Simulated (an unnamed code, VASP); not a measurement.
# NbTe2 in two plane-wave programs

Wanted: the spread between two codes on one cell, functional and k mesh. The structure shown is the end of the unnamed-code relaxation below.

Main program and level: unnamed code; plane waves, with VASP 6.6.1 beside it; PBE.

## 1. The starting structure

The cell holds 3 atoms: 1 Nb and 2 Te. Its edges and angles: a = 3.693 Å, b = 3.693 Å, c = 31.000 Å, α = 90.0°, β = 90.0°, γ = 120.0°. Vacuum lies along c. The height across the vacuum is the one that the program set for its solve, not the one typed.

Coordinates:

```cif
data_structure
_symmetry_space_group_name_H-M 'P 1'
_symmetry_Int_Tables_number 1
_cell_length_a 3.6932
_cell_length_b 3.6932
_cell_length_c 31.0000
_cell_angle_alpha 90.000
_cell_angle_beta 90.000
_cell_angle_gamma 120.000
_cell_volume 366.18
loop_
_atom_site_label
_atom_site_type_symbol
_atom_site_fract_x
_atom_site_fract_y
_atom_site_fract_z
_atom_site_occupancy
Nb1 Nb 0.33333 0.66667 0.32258 1
Te2 Te 0.66667 0.33333 0.38200 1
Te3 Te 0.66667 0.33333 0.26316 1
```

## 2. The unnamed code: relaxation, PBE

The unnamed code runs on its default PAW (the set named soft_2) files.

This run makes the geometry at which the two programs are then compared.

Contents of input.yaml:

```yaml
crystal:
  lattice:
    - [3.67, 0.0, 0.0]
    - [-1.835, 3.17831, 0.0]
    - [0.0, 0.0, 20.0]
  atoms:
    - { symbol: Nb, position: [0.333333, 0.666667, 0.5] }
    - { symbol: Te, position: [0.666667, 0.333333, 0.59] }
    - { symbol: Te, position: [0.666667, 0.333333, 0.41] }
  periodic: [true, true, false]
kpoints:
  mp_grid: { grid: [15, 15, 1] }
hamiltonian:
  xc: pbe
scf:
  occupations: { method: gaussian, width: 0.1 }
output:
  forces: true
  stress: true
  eigenvalues: true
  write_density: true
  write_potential: true
  elf: true
  volumetric_format: npy
relax:
  adjacent_minimum: "off"
  f_tol: 0.005
  max_steps: 80
  cell: { stress_2d_tol: 0.02 }
```

The run is started by

```console
$ dft run input.yaml --threads 8 --pin off --max-ram 14336MiB --backend cpu --events-out ev --progress --plain --runs-dir out
```

Numbers of over 12 decimals in the logs are rounded to 6 here.

The log of the run:

```text
Warning: crystal.periodic: the lattice vector that does not repeat stood 0.000° off the slab's normal, 20.000 Å along it as the deck builds it. The run solves the slab on a vector along the normal, 31.000 Å long, with every atom where it was (on the deck's vector they left 16.40 Å outside them, and the widest stretch free of ions among them is 1.80 Å). A fractional position that the run reports is one of the run's ce [...]
Warning: the atoms were moved onto the symmetric positions of the space group found under crystal.symmetry.tolerance 1.0e-5 (fractional; no operation is sought that the atoms, as they stand in a round, miss by more than twice it, and no atom is moved by as much as it), and the run uses the moved positions. Before a round's move an operation carried an atom to 4.89e-6 Å from where it should land, the largest such dist [...]
[...]
SCF iter   8: F=—  HF=-18513.482659 eV  |F-HF|=—  |Δ(HF+E_count)|=   1.03e-7  Δρ=7.63e-7  dr2=2.04e-9  ethr=1.34e-10  ⟨swp⟩=2.7  Hψ=1056  notcnv=0
SCF iter   9: F=—  HF=-18513.482659 eV  |F-HF|=—  |Δ(HF+E_count)|=   7.05e-9  Δρ=1.87e-7  dr2=1.96e-10  ethr=3.66e-12  ⟨swp⟩=3.3  Hψ=1631  notcnv=0
SCF iter  10: F=—  HF=-18513.482659 eV  |F-HF|=—  |Δ(HF+E_count)|=   1.20e-9  Δρ=4.86e-8  dr2=9.68e-12  ethr=1.00e-12  ⟨swp⟩=2.3  Hψ=1010  notcnv=0
SCF iter  11: F=-18513.482659 eV  HF=-18513.482659 eV  |F-HF|=2.18e-11  |Δ(HF+E_count)|=  1.82e-10  Δρ=1.26e-8  dr2=6.36e-13  ethr=1.00e-12  ⟨swp⟩=12.7  Hψ=4956  notcnv=0
SCF 3 converged in 11 iterations: F = -18513.482659 eV  dr2 = 6.36e-13
relax step   3: F+E_penalty+E_count = -18513.48265947 eV  Δ(F+E_penalty+E_count) = -3.205e-2 eV  max|allowed force component| = 1.005e-1 eV/Å  Δτ_max = 0.0543 Å  P = -0.024 N/m  Ω = 364.625 Å³  energy of the carried Pulay correction = -1.140e-4 eV  fix = [c, alpha, beta]  reactions: c -0.000 N/m  (11 SCF iters, accepted)
[...]
relax step   4: F+E_penalty+E_count = -18513.48379054 eV  Δ(F+E_penalty+E_count) = -1.131e-3 eV  max|allowed force component| = 7.610e-3 eV/Å  Δτ_max = 0.0110 Å  P = +0.014 N/m  Ω = 365.940 Å³  energy of the carried Pulay correction = -1.632e-4 eV  fix = [c, alpha, beta]  reactions: c +0.000 N/m  (5 SCF iters, dr2 threshold 3.00e-7 eV, accepted)
[...]
relax step   5: F+E_penalty+E_count = -18513.48379419 eV  Δ(F+E_penalty+E_count) = -3.647e-6 eV  max|allowed force component| = 6.650e-4 eV/Å  Δτ_max = 0.0012 Å  P = +0.003 N/m  Ω = 366.184 Å³  energy of the carried Pulay correction = -1.722e-4 eV  fix = [c, alpha, beta]  reactions: c +0.000 N/m  (5 SCF iters, dr2 threshold 3.62e-9 eV, accepted)
[...]
relax step   6: F+E_penalty+E_count = -18513.48396020 eV  Δ(F+E_penalty+E_count) = -1.660e-4 eV  max|allowed force component| = 6.371e-4 eV/Å  Δτ_max = 0.0000 Å  P = +0.003 N/m  Ω = 366.184 Å³  fix = [c, alpha, beta]  reactions: c +0.000 N/m  stress off target by 2.55e-3 N/m on what of the cell is left free  SCF on the basis re-selected at this cell (its energy is not comparable with the rows above)  (6 SCF iters)
basis re-selected at this cell: Δ(F+E_penalty+E_count) = -1.660e-4 eV, ΔP = -0.001 N/m vs the last step (what re-selecting the basis moved, of the pressure what is left beyond the Pulay correction that the steps carried, after the strain that the cell walked since its last selection, with what the two solves' SCF thresholds leave and, on support functions, any second-order correction that the steps lacked; it is no m [...]
SCF converged after 6 iterations
Free energy (F): -18513.483960 eV
Harris-Foulkes:  -18513.483960 eV  (|F-HF|=2.88e-9)
Internal energy: -18513.465207 eV  (E = F + TS)
E sigma→0 (E₀):  -18513.474584 eV
Entropy (-TS):   -0.018753 eV (-6.251 meV/atom)
Fermi energy:    -5.014805 eV
--- Per-component energies (eV) ---
  E_band       = -1316.288520
  E_kinetic    = 753.708847
  E_local      = -94204.270578  (includes V_loc(G=0)·N_el)
  E_nonlocal   = -500.167881
  E_hartree    = 46961.372623
  E_xc         = -423.308311
  E_vxc        = -420.159510  (∫ρ·V_xc dr)
  E_paw        = -12398.660469  (= ΣΔE_a)
  E_vpaw       = -868.144368  (= ΣTr[D̂ρ^β])
  E_aug_tail   = -0.000341  (compensation charges beyond the density's cutoff)
  E_ewald      = 41297.860903
  E_smearing   = -0.018753  (= −TS)
  E_closure    = -0.000000  (closes the sum)
  Σ components = -18513.483960   (vs F -18513.483960, Δ=0.00e0)
--- Forces (eV/Å), atoms counted from 1 ---
  atom   1  Nb    -0.00000000     0.00000000     0.00000000
  atom   2  Te    -0.00000000    -0.00000000     0.00063707
  atom   3  Te     0.00000000    -0.00000000    -0.00063707
  max |Σ_I F_I| component: 1.85e-17 eV/Å
--- 2D stress c σ (N/m, compression-positive) ---
        0.002552       0.000000       0.000000
        0.000000       0.002552       0.000000
        0.000000       0.000000       0.000000
  P = ½ c Tr σ = 0.0026 N/m
--- Band table (eV; the first three rows and the last of 27) ---
  k-point 0: bands = ["-59.9901", "-41.2360", "-41.2360", "-41.2337", "-41.2337", "-41.1869", "-41.1869", "-41.1833", "-41.1833", "-41.1704", "-41.1635", "-36.0416", "-36.0183", "-36.0183", "-16.9724", "-16.0922", "-9.4732", "-6.3825", "-6.3062", "-6.3062", "-5.4705", "-5.4705", "-4.7660", "-2.0730", "-2.0730", "-1.8207", "-1.8207"]
  k-point 1: bands = ["-59.9898", "-41.2359", "-41.2355", "-41.2338", "-41.2332", "-41.1870", "-41.1870", "-41.1836", "-41.1833", "-41.1702", "-41.1632", "-36.0400", "-36.0239", "-36.0195", "-16.9206", "-16.0589", "-9.4119", "-6.4766", "-6.4626", "-6.2636", "-5.5602", "-5.4712", "-4.7794", "-2.2563", "-2.1097", "-1.9941", "-1.9202"]
  k-point 2: bands = ["-59.9888", "-41.2356", "-41.2342", "-41.2340", "-41.2318", "-41.1873", "-41.1873", "-41.1845", "-41.1834", "-41.1695", "-41.1625", "-36.0397", "-36.0353", "-36.0229", "-16.7689", "-15.9619", "-9.2359", "-6.8838", "-6.7247", "-6.1420", "-5.7902", "-5.5565", "-4.8462", "-2.6025", "-2.5333", "-2.1695", "-1.8001"]
  k-point 26: bands = ["-59.9808", "-41.2317", "-41.2277", "-41.2269", "-41.2267", "-41.1927", "-41.1892", "-41.1863", "-41.1863", "-41.1645", "-41.1566", "-36.1186", "-36.0939", "-35.9986", "-15.1661", "-14.9510", "-8.9101", "-8.8074", "-8.3117", "-7.6762", "-7.4943", "-6.3867", "-4.5173", "-3.3968", "-2.4953", "-2.0421", "-0.7839"]
--- Relaxed structure (5 steps of the walk, 4 accepted, 1 SCFs on fresh bases) ---
  F+E_penalty+E_count = -18513.48396020 eV   max|allowed force component| = 6.371e-4 eV/Å   (the final SCF, on the basis selected at the relaxed cell)
  cell:  # Å, volume = 366.1837 Å³
    - [3.693204, 0.0, 0.0]
    - [-1.846602, 3.198409, 0.0]
    - [0.0, 0.0, 31.0]
  atoms:
    - { symbol: Nb, position: [0.333333, 0.666667, 0.322581] }
    - { symbol: Te, position: [0.666667, 0.333333, 0.382002] }
    - { symbol: Te, position: [0.666667, 0.333333, 0.263159] }
```

The job ended after 24 s (8 threads of Arm Neoverse V2, shared host; peak memory 0.98 GiB).

## 3. VASP: single point, PBE, pair 1

The same cell, functional, mesh and smearing now go to VASP, with its own data sets.

Lines of VASP's logs that name or quote its potential files are left out.

Contents of INCAR:

```
SYSTEM = NbTe2
PREC = Accurate
ENCUT = 400
EDIFF = 1E-06
NELM = 120
ISMEAR = 0
SIGMA = 0.1
LREAL = .FALSE.
ALGO = Normal
GGA = PE
NBANDS = 18
LASPH = .TRUE.
LORBIT = 11
LWAVE = .FALSE.
LCHARG = .FALSE.
ISIF = 2
LDIPOL = .TRUE.
IDIPOL = 3
DIPOL = 0.5 0.5 0.323
LVHAR = .TRUE.
GGA_COMPAT = .FALSE.
NELMDL = -8
KPAR = 2
```

Contents of POSCAR:

```
NbTe2
1.0
    3.6932042707      0.0000000000      0.0000000000
   -1.8466021353      3.1984087198      0.0000000000
    0.0000000000      0.0000000000     31.0000000000
Nb Te
1 2
Direct
    0.3333333333      0.6666666667      0.3225806452
    0.6666666667      0.3333333333      0.3820022022
    0.6666666667      0.3333333333      0.2631590881
```

Contents of KPOINTS:

```
Automatic mesh
0
Gamma
15 15 1
0 0 0
```

Potentials, in the order of the species: Nb_sv and Te (PBE family, release 64).

The run is started by

```console
$ mpirun -np 2 vasp_std
```

The log of the run:

```text
[banner, memory and clock lines left out]
running    2 mpi-ranks, on    1 nodes
 distrk:  each k-point on    1 cores,    2 groups
 distr:  one band on    1 cores,    1 groups

 POSCAR found type information on POSCAR NbTe
 POSCAR found :  2 types and       3 ions
 LDA part: xc-table for (Slater+PW92), standard interpolation
 POSCAR, INCAR and KPOINTS ok, starting setup
 FFT: planning ... GRIDC
 FFT: planning ... GRID_SOFT
 FFT: planning ... GRID
 WAVECAR not read
 entering main loop
       N       E                     dE             d eps       ncg     rms          rms(c)
DAV:   1     0.121793639718E+03    0.12179E+03   -0.96468E+03  1372   0.797E+02
DAV:   2    -0.310392634834E+01   -0.12490E+03   -0.12293E+03  1338   0.205E+02
DAV:   3    -0.182683565538E+02   -0.15164E+02   -0.15054E+02  1936   0.596E+01
DAV:   4    -0.186336210733E+02   -0.36526E+00   -0.35638E+00  1316   0.102E+01
DAV:   5    -0.186549930603E+02   -0.21372E-01   -0.21289E-01  1838   0.229E+00
DAV:   6    -0.186551645413E+02   -0.17148E-03   -0.17132E-03  1316   0.228E-01
DAV:   7    -0.186551703257E+02   -0.57843E-05   -0.57829E-05  1614   0.397E-02
DAV:   8    -0.186551704748E+02   -0.14914E-06   -0.14885E-06  1220   0.636E-03    0.972E+00
DAV:   9    -0.180610125463E+02    0.59416E+00   -0.62004E+00  1512   0.147E+01    0.632E+00
DAV:  10    -0.179041530638E+02    0.15686E+00   -0.32565E+00  1382   0.911E+00    0.269E+00
DAV:  11    -0.177891725342E+02    0.11498E+00   -0.43981E-01  1350   0.426E+00    0.997E-01
DAV:  12    -0.177888841607E+02    0.28837E-03   -0.91249E-02  1518   0.164E+00    0.472E-01
DAV:  13    -0.177848826063E+02    0.40016E-02   -0.22384E-02  1424   0.105E+00    0.143E-01
DAV:  14    -0.177844396748E+02    0.44293E-03   -0.12896E-03  1390   0.268E-01    0.978E-02
[...]
DAV:  19    -0.177848714919E+02   -0.14979E-03   -0.11453E-05  1268   0.144E-02    0.481E-03
DAV:  20    -0.177849250441E+02   -0.53552E-04   -0.24749E-06  1140   0.795E-03    0.298E-03
DAV:  21    -0.177849525139E+02   -0.27470E-04   -0.71669E-07  1004   0.400E-03    0.142E-03
DAV:  22    -0.177849624253E+02   -0.99113E-05   -0.23003E-07   986   0.208E-03    0.145E-03
DAV:  23    -0.177849689503E+02   -0.65250E-05   -0.19609E-07   924   0.236E-03    0.662E-04
DAV:  24    -0.177849718299E+02   -0.28796E-05   -0.78306E-08   894   0.112E-03    0.462E-04
DAV:  25    -0.177849741424E+02   -0.23125E-05   -0.42946E-08   762   0.683E-04    0.261E-04
DAV:  26    -0.177849748051E+02   -0.66267E-06   -0.79750E-09   632   0.495E-04
   1 F= -.17784975E+02 E0= -.17775611E+02  d E =-.187273E-01
```

OUTCAR, selected parts (step 3):

```text
ion  position               nearest neighbor table
   1  0.333  0.667  0.323-   2 2.82   2 2.82   2 2.82   3 2.82   3 2.82   3 2.82
   2  0.667  0.333  0.382-   1 2.82   1 2.82   1 2.82
   3  0.667  0.333  0.263-   1 2.82   1 2.82   1 2.82

  LATTYP: Found a hexagonal cell.
 ALAT       =     3.6932042707
 C/A-ratio  =     8.3937951242

 Subroutine GETGRP returns: Found 12 space group operations
 (whereof  6 operations were pure point group operations)

The static configuration has the point symmetry C_3v.
 The point group associated with its full space group is D_3h.

 Found     27 irreducible k-points:

   k-points           NKPTS =     27   k-points in BZ     NKDIM =     27   number of bands    NBANDS=     18

   dimension x,y,z NGX =    24 NGY =   24 NGZ =  210
   dimension x,y,z NGXF=    48 NGYF=   48 NGZF=  420

   ENCUT  =  400.0 eV  29.40 Ry    5.42 a.u.   6.02  6.02 50.55*2*pi/ulx,y,z

   NELECT =      25.0000    total number of electrons

 k-points in reciprocal lattice and weights: Automatic mesh
   0.00000000  0.00000000  0.00000000       0.004
   0.06666667  0.00000000  0.00000000       0.027
   0.13333333 -0.00000000  0.00000000       0.027
   0.20000000 -0.00000000  0.00000000       0.027
   0.26666667 -0.00000000  0.00000000       0.027
   0.33333333 -0.00000000  0.00000000       0.027
   0.40000000 -0.00000000  0.00000000       0.027
   0.46666667  0.00000000  0.00000000       0.027
   0.06666667  0.06666667  0.00000000       0.027
[...]
0.33333333  0.26666667  0.00000000       0.053
   0.33333333  0.33333333  0.00000000       0.009

 dipolmoment           0.000000      0.000000      0.000005 electrons x Angstroem

 average (electrostatic) potential at core
       1 -91.1505       2 -96.1501       3 -96.1502

 E-fermi :  -2.2949

 k-point     1 :       0.0000    0.0000    0.0000
  band No.  band energies     occupation
    ...
      8      -3.6570      2.00000
      9      -3.5905      2.00000
     10      -3.5905      2.00000
     11      -2.7522      2.00000
     12      -2.7522      2.00000
     13      -2.0422      0.00035
     14       0.6518      0.00000
     15       0.6518      0.00000
     16       0.9074      0.00000
     17       0.9074      0.00000
    ...

 k-point     2 :       0.0667    0.0000    0.0000
  band No.  band energies     occupation
    ...
      8      -3.7523      2.00000
      9      -3.7467      2.00000
     10      -3.5478      2.00000
     11      -2.8419      2.00000
     12      -2.7510      2.00000
     13      -2.0558      0.00072
     14       0.4677      0.00000
     15       0.6172      0.00000
     16       0.7309      0.00000
     17       0.8073      0.00000
    ...

 k-point     3 :       0.1333   -0.0000    0.0000
  band No.  band energies     occupation
    ...
      8      -4.1673      2.00000
      9      -4.0024      2.00000
     10      -3.4260      2.00000
     11      -3.0718      2.00000
     12      -2.8323      2.00000
     13      -2.1229      0.01500
     14       0.1224      0.00000
     15       0.1888      0.00000
     16       0.5566      0.00000
     17       0.9254      0.00000
    ...

  Total       -0.1038477     -0.1038477     -0.0827178     -0.0000000      0.0000000      0.0000000
  in kB       -0.4543690     -0.4543690     -0.3619183     -0.0000000      0.0000000      0.0000000
  external PRESSURE =      -0.4235521 kB  Pullay stress =       0.0000000 kB

  energy-cutoff  :      400.00
  volume of cell :      366.18
      direct lattice vectors                 reciprocal lattice vectors
     3.693204271  0.000000000  0.000000000     0.270767585  0.156327738  0.000000000
    -1.846602135  3.198408720  0.000000000     0.000000000  0.312655476  0.000000000
     0.000000000  0.000000000 31.000000000     0.000000000  0.000000000  0.032258065

 POSITION                                       TOTAL-FORCE (eV/Angst)
 -----------------------------------------------------------------------------------
     -0.00000      2.13227     10.00000        -0.000000      0.000000     -0.000000
      1.84660      1.06614     11.84207         0.000000     -0.000000     -0.000224
      1.84660      1.06614      8.15793         0.000000     -0.000000      0.000224
 -----------------------------------------------------------------------------------
    total drift:                                0.000001     -0.000000      0.000058

  FREE ENERGIE OF THE ION-ELECTRON SYSTEM (eV)
  ---------------------------------------------------
  free  energy   TOTEN  =       -17.7849748051 eV

  energy  without entropy=      -17.7662475330  energy(sigma->0) =      -17.77561117

 vacuum level on the upper side and lower side of the slab         2.728         2.728

 total charge
# of ion       s       p       d       tot
------------------------------------------
    1        2.142   5.997   2.425  10.565
    2        1.380   1.996   0.046   3.422
    3        1.380   1.996   0.046   3.422
--------------------------------------------------
tot          4.903   9.989   2.517  17.409

[... 3 further parts left out ...]
```

This run has no spin polarisation. Its electron count is odd, so without a moment it is a metal by construction.

## 4. Comparison

Known differences besides the potentials themselves: the unnamed code cuts the interaction across the vacuum, VASP repeats the sheet with a dipole correction (LDIPOL); the data sets hold 45 valence electrons in the unnamed code (on its default PAW (the set named soft_2) files) and 25 in VASP; the unnamed code takes its cutoff from its data sets, VASP runs at 400 eV. Total energies have different zeros and are not compared.

Where the cell holds vacuum, a pressure given here is an average over it and none of the material.

## 5. The unnamed code: relaxation, PBE

This run makes the geometry at which the two programs are then compared.

The structure compared here is the end of the unnamed-code relaxation.

input.yaml, the sections that differ from step 2:

```yaml
crystal:
  lattice:
    - [3.6932042707, 0.0, 0.0]
    - [-1.8466021353, 3.1984087198, 0.0]
    - [0.0, 0.0, 31.0]
  atoms:
    - { symbol: Nb, position: [0.3333333333, 0.6666666667, 0.3225806452] }
    - { symbol: Te, position: [0.6666666667, 0.3333333333, 0.3820022022] }
    - { symbol: Te, position: [0.6666666667, 0.3333333333, 0.2631590881] }
  periodic: [true, true, false]
kpoints:
  mp_grid: { grid: [18, 18, 1] }
scf:
  occupations: { method: methfessel_paxton, width: 0.15 }
relax:
  adjacent_minimum: "off"
  f_tol: 0.001
  max_steps: 60
  cell: { stress_2d_tol: 0.002 }
# hamiltonian, output: as in step 2
```

The run is started by

```console
$ dft run input.yaml --threads 8 --pin off --max-ram 14336MiB --backend cpu --events-out ev --progress --plain --runs-dir out
```

The log of the run:

```text
[...]
Crystal: 3 atoms, lattice volume = 366.184 Å³
Basis set: ecut = 420 eV, 7195 PW (Γ), exchange–correlation on 50×50×432 points (8 copies of the dense FFT grid, shifted against one another)
Bands: 27, of which v1, the nominal top of the filled ones, is band 23 counted from 1 (22 counted from 0)
Symmetry: 12 space group operations
[...]
--- Relaxed structure (4 steps of the walk, 3 accepted, 1 SCFs on fresh bases) ---
[...]
cell:  # Å, volume = 366.3760 Å³
    - [3.694174, -2.8875105799359565e-11, 0]
    - [-1.847087, 3.199249, 0]
    - [0, 0, 31.0]
  atoms:
    - { symbol: Nb, position: [0.333333, 0.666667, 0.322581] }
    - { symbol: Te, position: [0.666667, 0.333333, 0.381973] }
    - { symbol: Te, position: [0.666667, 0.333333, 0.263188] }
[key lines of the parts left out:]
SCF converged after 7 iterations
Free energy (F): -18513.475572 eV
Fermi energy:    -5.014291 eV
P = ½ c Tr σ = 0.0019 N/m
```

Wall time 23 s (8 threads of Arm Neoverse V2, shared host); peak memory 1.1 GiB.

(Part 1 of 2 ends here.)

[Lines on the potential files, build, host, timing and source positions are cut from VASP's logs without a mark.]

[Logs are printed without paths, hosts, clocks, repeated set-up lines and the standing remarks that a program may print on its own settings, such as how far it seeks lower states.]

[Hosts, paths, dates, database ids (printed as entryN), source tags and the programs' standing remarks are cut or masked in the printed files.]

[VASP runs that did not converge can be left out without a line of their own.]
